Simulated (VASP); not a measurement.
# Bi2Rh (I4/mcm) in VASP: single point with r2SCAN

Aim: the single point of Bi2Rh with r2SCAN.

Everything below comes from runs of VASP 6.6.1. Logs are shortened: lines on timing, memory, paths and dates and some standing lists are left out, and cuts for length are marked.

### Step 1. The cell of the first run

The structure is tetragonal, space group I4/mcm (No. 140). The conventional cell has a = 7.561 Å, b = 7.561 Å, c = 6.524 Å, α = 90.00°, β = 90.00°, γ = 90.00°. Rh (site symmetry 422) has 8 Bi at 3.26 Å and 2 Rh at 3.26 Å within 4.3 Å. Bi (site symmetry m2m) has 4 Rh at 3.26 Å and 11 Bi at 3.56 to 4.12 Å within 4.3 Å.

### Step 2. Single point, r2SCAN

File POSCAR:

```
Bi2Rh
1.0
   -3.7804320400      3.7804320400      3.2619032200
    3.7804320400     -3.7804320400      3.2619032200
    3.7804320400      3.7804320400     -3.2619032200
Rh Bi
2 4
Direct
    0.2500000000      0.2500000000      0.0000000000
    0.7500000000      0.7500000000      0.0000000000
    0.6667000000      0.1667000000      0.8334000000
    0.1667000000      0.3333000000      0.5000000000
    0.3333000000      0.8333000000      0.1666000000
    0.8333000000      0.6667000000      0.5000000000
```

File INCAR.step1:

```
PREC = Accurate ; ENCUT = 520
ISMEAR = -5 ; SIGMA = 0.1
LREAL = F ; LASPH = T
NELM = 60 ; NBANDS = 54
GGA = PE ; ALGO = Normal
EDIFF = 1E-4 ; LWAVE = T
LCHARG = F
```

File INCAR.step2:

```
PREC = Accurate ; ENCUT = 520
EDIFF = 1E-7 ; ISMEAR = -5
SIGMA = 0.1 ; LREAL = F
LASPH = T ; NELM = 60
ALGO = Normal ; ISIF = 2
LWAVE = F ; LCHARG = T
METAGGA = R2SCAN ; LMIXTAU = T
LELF = T ; LVHAR = T
NBANDS = 54 ; ISTART = 1
```

File KPOINTS:

```
regular mesh
0
Gamma
  5 5 5
```

Potentials or basis: VASP PAW PBE potentials, release 64 (Rh_pv, Bi_d).

On the command line:

```
> cat potpaw_PBE.64/Rh_pv/POTCAR potpaw_PBE.64/Bi_d/POTCAR > POTCAR
> cp INCAR.step1 INCAR
> mpirun -np 1 vasp_std > vasp.out
> cp INCAR.step2 INCAR
> mpirun -np 1 vasp_std > vasp.out
```

OUTCAR:

```text
PREC = Accurate
   ENCUT = 520
   EDIFF = 1E-7
   ISMEAR = -5
   LREAL = F
   LASPH = T
   NELM = 60
   ISIF = 2
   METAGGA = R2SCAN
   ISTART = 1

 ion  position               nearest neighbor table
   1  0.250  0.250  0.000-   6 3.26   5 3.26   3 3.26   4 3.26   5 3.26   4 3.26   6 3.26   3 3.26
                             2 3.26   2 3.26
   2  0.750  0.750  0.000-   5 3.26   4 3.26   3 3.26   5 3.26   6 3.26   6 3.26   3 3.26   4 3.26
                             1 3.26   1 3.26
   3  0.667  0.167  0.833-   1 3.26   2 3.26   1 3.26   2 3.26   5 3.56   5 3.72   5 3.72
   4  0.167  0.333  0.500-   2 3.26   1 3.26   1 3.26   2 3.26   6 3.56   6 3.72   6 3.72
   5  0.333  0.833  0.167-   1 3.26   2 3.26   1 3.26   2 3.26   3 3.56   3 3.72   3 3.72
   6  0.833  0.667  0.500-   1 3.26   2 3.26   2 3.26   1 3.26   4 3.56   4 3.72   4 3.72

  LATTYP: Found a body centered tetragonal cell.
 ALAT       =     7.5608640800
 C/A-ratio  =     0.8628387405

  Lattice vectors:

 A1 = (  -3.7804320400,   3.7804320400,   3.2619032200)
 A2 = (   3.7804320400,  -3.7804320400,   3.2619032200)
 A3 = (   3.7804320400,   3.7804320400,  -3.2619032200)

Analysis of symmetry for initial positions (statically):
=====================================================================
 Subroutine PRICEL returns:
 Original cell was already a primitive cell.

 Routine SETGRP: Setting up the symmetry group for a
 body centered tetragonal supercell.

 Subroutine GETGRP returns: Found 16 space group operations
 (whereof  8 operations were pure point group operations)
 out of a pool of 16 trial point group operations.

The static configuration has the point symmetry C_4h.
 The point group associated with its full space group is D_4h.

Analysis of symmetry for dynamics (positions and initial velocities):
=====================================================================
 Subroutine PRICEL returns:
 Original cell was already a primitive cell.

 Routine SETGRP: Setting up the symmetry group for a
 body centered tetragonal supercell.

 Subroutine GETGRP returns: Found 16 space group operations
 (whereof  8 operations were pure point group operations)
 out of a pool of 16 trial point group operations.

The dynamic configuration has the point symmetry C_4h.
 The point group associated with its full space group is D_4h.

 Subroutine INISYM returns: Found 16 space group operations
 (whereof  8 operations are pure point group operations),
 and found     1 'primitive' translations

----------------------------------------------------------------------------------------

                                     Primitive cell

  volume of cell :     186.4721

  direct lattice vectors                    reciprocal lattice vectors
    -3.780432040  3.780432040  3.261903220     0.000000000  0.132260015  0.153284744
     3.780432040 -3.780432040  3.261903220     0.132260015  0.000000000  0.153284744
     3.780432040  3.780432040 -3.261903220     0.132260015  0.132260015  0.000000000

  length of vectors
     6.262854416  6.262854416  6.262854416     0.202457216  0.202457216  0.187043908

  position of ions in fractional coordinates (direct lattice)
     0.250000000  0.250000000  0.000000000
     0.750000000  0.750000000  0.000000000
     0.666700000  0.166700000  0.833400000
     0.166700000  0.333300000  0.500000000
     0.333300000  0.833300000  0.166600000
     0.833300000  0.666700000  0.500000000

  ion indices of the primitive-cell ions
   primitive index   ion index
                 1           1
                 2           2
                 3           3
                 4           4
                 5           5
                 6           6

----------------------------------------------------------------------------------------

 KPOINTS: regular mesh

Automatic generation of k-mesh.
 Grid dimensions read from file:
 generate k-points for:    5    5    5

 Generating k-lattice:

  Cartesian coordinates                     Fractional coordinates (reciprocal lattice)
     0.000000000  0.026452003  0.030656949     0.200000000  0.000000000 -0.000000000
     0.026452003  0.000000000  0.030656949     0.000000000  0.200000000 -0.000000000
     0.026452003  0.026452003  0.000000000     0.000000000  0.000000000  0.200000000

  Length of vectors
     0.040491443  0.040491443  0.037408782

  Shift w.r.t. Gamma in fractional coordinates (k-lattice)
     0.000000000  0.000000000  0.000000000

 TETIRR: Found    261 inequivalent tetrahedra from      750

 Subroutine IBZKPT returns following result:
 ===========================================

 Found     18 irreducible k-points:

 Following reciprocal coordinates:
            Coordinates               Weight
  0.000000  0.000000  0.000000      1.000000
  0.200000  0.000000 -0.000000      8.000000
  0.400000  0.000000 -0.000000      8.000000
  0.200000  0.200000 -0.000000      8.000000
  0.400000  0.200000  0.000000     16.000000
 -0.400000  0.200000 -0.000000     16.000000
[... 10 lines left out ...]
 -0.400000  0.400000  0.400000      4.000000
 -0.400000 -0.400000  0.400000      2.000000
   k-points           NKPTS =     18   k-points in BZ     NKDIM =     18   number of bands    NBANDS=     54
   number of dos      NEDOS =    301   number of ions     NIONS =      6
   total plane-waves  NPLWV = 110592
   dimension x,y,z NGX =    48 NGY =   48 NGZ =   48
   dimension x,y,z NGXF=    96 NGYF=   96 NGZF=   96
   ions per type =               2   4
   NGX,Y,Z   is equivalent  to a cutoff of  12.74, 12.74, 12.74 a.u.
   NGXF,Y,Z  is equivalent  to a cutoff of  25.48, 25.48, 25.48 a.u.
 SYSTEM =  unknown system
   PREC   = accura    normal or accurate (medium, high low for compatibility)
   ISTART =      1    job   : 0-new  1-cont  2-samecut
   ICHARG =      0    charge: 1-file 2-atom 10-const
   ISPIN  =      1    spin polarized calculation?
   LNONCOLLINEAR =      F non collinear calculations
   LSORBIT =      F    spin-orbit coupling
   LASPH  =      T    aspherical Exc in radial PAW
   ENCUT  =  520.0 eV  38.22 Ry    6.18 a.u.  11.64 11.64 11.64*2*pi/ulx,y,z
   NELM   =     60;   NELMIN=  2; NELMDL=  0     # of ELM steps
   EDIFF  = 0.1E-06   stopping-criterion for ELM
   LREAL  =      F    real-space projection
   EDIFFG = 0.1E-05   stopping-criterion for IOM
   NSW    =      0    number of steps for IOM
   IBRION =     -1    ionic relax: 0-MD 1-quasi-New 2-CG
   NFREE  =      0    steps in history (QN), initial steepest desc. (CG)
   ISIF   =      2    stress and relaxation
   ISYM   =      2    0-nonsym 1-usesym 2-fastsym
   POTIM  = 0.5000    time-step for ionic-motion
   TEBEG  =    0.0;   TEEND  =   0.0 temperature during run
   PSTRESS=    0.0 pullay stress
   NELECT =      90.0000    total number of electrons
   NUPDOWN=      -1.0000    fix difference up-down
   EMIN   =  10.00;   EMAX   =-10.00  energy-range for DOS
   EFERMI =   0.00;   METHOD = LEGACY
   ISMEAR =    -5;   SIGMA  =   0.10  broadening in eV -4-tet -1-fermi 0-gaus
   EFERMI_NEDOS =   21; number of points for ismear=-14 and -15
   IALGO  =     38    algorithm
   IMIX   =      4    mixing-type and parameters
     AMIX     =   0.40;   BMIX     =  1.00
     AMIX_MAG =   1.60;   BMIX_MAG =  1.00
  volume/ion in A,a.u.               =      31.08       209.73
  Fermi-wavevector in a.u.,A,eV,Ry     =   1.284156  2.426702 22.436768  1.649056
  Thomas-Fermi vector in A             =   2.416366
   LORBIT       =      0    0 simple, 1 ext, 2 COOP (PROOUT), +10 PAW based schemes
   METAGGA = R2SCAN    functional components
   LHFCALC =     F    Hartree Fock is set to
   AEXX    =    0.0000 exact exchange contribution
   IVDW    =     0    specifies the selected vdW correction
   LEPSILON=     F    determine dielectric tensor
   LRPA    =     F    only Hartree local field effects (RPA)
 non-spin polarized calculation
 Fermi weights with tetrahedron method with Bloechl corrections
  energy-cutoff  :      520.00
  volume of cell :      186.47
 maximum number of plane-waves:      5042
   NGX = 23   NGY = 23   NGZ = 23

 number of electron      90.0000007 magnetization

 Free energy of the ion-electron system (eV)
  ---------------------------------------------------
  ext. energy  EPLUGINS =         0.00000000
  ---------------------------------------------------
  free energy    TOTEN  =      -279.71405094 eV

  energy without entropy =     -279.71405094  energy(sigma->0) =     -279.71405094

 E-fermi :   5.8685     XC(G=0): -10.6748

 val. band max:        5.8235062849   @ k =  -0.2000   0.4000   0.2000
 cond. band min:       5.7167924063   @ k =   0.4000   0.4000   0.0000
 fundamental gap:     -0.1067138786
 Fermi energy:         5.8684564951

 k-point     1 :       0.0000    0.0000    0.0000
  band No.  band energies     occupation
      1     -40.8480      2.00000
      2     -40.8421      2.00000
      3     -40.8421      2.00000
      4     -40.8377      2.00000
      5     -40.8377      2.00000
      6     -40.7986      2.00000
[... 46 lines left out ...]
     53       8.5989      0.00000
     54       8.9028      0.00000

 k-point     2 :       0.2000    0.0000   -0.0000
  band No.  band energies     occupation
      1     -40.8433      2.00000
      2     -40.8417      2.00000
      3     -40.8417      2.00000
      4     -40.8381      2.00000
      5     -40.8381      2.00000
      6     -40.8033      2.00000
[... 46 lines left out ...]
     53       9.3834      0.00000
     54       9.7599      0.00000

 k-point     3 :       0.4000    0.0000   -0.0000
  band No.  band energies     occupation
      1     -40.8406      2.00000
      2     -40.8406      2.00000
      3     -40.8392      2.00000
      4     -40.8392      2.00000
      5     -40.8310      2.00000
      6     -40.8157      2.00000
[... 46 lines left out ...]
     53      10.0298      0.00000
     54      10.5917      0.00000
[... 742 lines left out ...]
 k-point    17 :      -0.4000    0.4000    0.4000
  band No.  band energies     occupation
      1     -40.8481      2.00000
      2     -40.8421      2.00000
      3     -40.8421      2.00000
      4     -40.8377      2.00000
      5     -40.8377      2.00000
      6     -40.7986      2.00000
[... 46 lines left out ...]
     53      10.9564      0.00000
     54      11.1504      0.00000

 k-point    18 :      -0.4000   -0.4000    0.4000
  band No.  band energies     occupation
      1     -40.8434      2.00000
      2     -40.8417      2.00000
      3     -40.8417      2.00000
      4     -40.8381      2.00000
      5     -40.8381      2.00000
      6     -40.8033      2.00000
[... 46 lines left out ...]
     53      10.2604      0.00000
     54      11.5411      0.00000

------------------------ aborting loop because EDIFF is reached ----------------------------------------

  FORCE on cell =-STRESS in cart. coord.  units (eV):
  Direction    XX          YY          ZZ          XY          YZ          ZX
  --------------------------------------------------------------------------------------
  -------------------------------------------------------------------------------------
  Total      -17.1910400    -17.1910400    -15.7842523      0.0000000     -0.0000000      0.0000000
  in kB     -147.7062258   -147.7062258   -135.6190394      0.0000000     -0.0000000      0.0000000
  external PRESSURE =    -143.6771637 kB  Pullay stress =       0.0000000 kB

 VOLUME and BASIS-vectors are now :
 -----------------------------------------------------------------------------
  energy-cutoff  :      520.00
  volume of cell :      186.47
      direct lattice vectors                 reciprocal lattice vectors
    -3.780432040  3.780432040  3.261903220     0.000000000  0.132260015  0.153284744
     3.780432040 -3.780432040  3.261903220     0.132260015  0.000000000  0.153284744
     3.780432040  3.780432040 -3.261903220     0.132260015  0.132260015  0.000000000

 POSITION                                       TOTAL-FORCE (eV/Angst)
 -----------------------------------------------------------------------------------
      0.00000      0.00000      1.63095        -0.000000      0.000000     -0.000000
      0.00000      0.00000      4.89285        -0.000000      0.000000     -0.000000
      1.26040      5.04083      0.00000         0.298896      0.298896     -0.000000
      2.52004      1.26040      0.00000        -0.298896      0.298896     -0.000000
      2.52004     -1.26040      3.26190        -0.298896     -0.298896      0.000000
      1.26040      2.52004      3.26190         0.298896     -0.298896     -0.000000
 -----------------------------------------------------------------------------------
    total drift:                                0.000000      0.000000      0.000000

  FREE ENERGIE OF THE ION-ELECTRON SYSTEM (eV)
  ---------------------------------------------------
  free  energy   TOTEN  =      -279.7140509391 eV

  energy  without entropy=     -279.7140509391  energy(sigma->0) =     -279.71405094
```

Run time: 17 min. Hardware: 1 thread of AMD EPYC 7R13 (Zen 3), shared host; peak memory 0.4 GiB.

Results:

- Free energy: -279.7141 eV
- Pressure: -14.4 GPa
- Largest force: 0.423 eV/Å
- Band gap on the k mesh: zero (bands 45 and 46 overlap by 1.15 eV)

Forces on the atoms (eV/Å):
```
Rh   0.000  0.000  0.000
Rh   0.000  0.000  0.000
Bi   0.299  0.299  0.000
Bi  -0.299  0.299  0.000
Bi  -0.299 -0.299  0.000
Bi   0.299 -0.299  0.000
```

Caveat: the cell stands under tension; the PAW data sets were made with another functional, which shifts forces and pressure a little; spin-orbit coupling is left out, which moves the levels of the heavy elements; tetrahedron occupations give inexact forces and stress in metals.
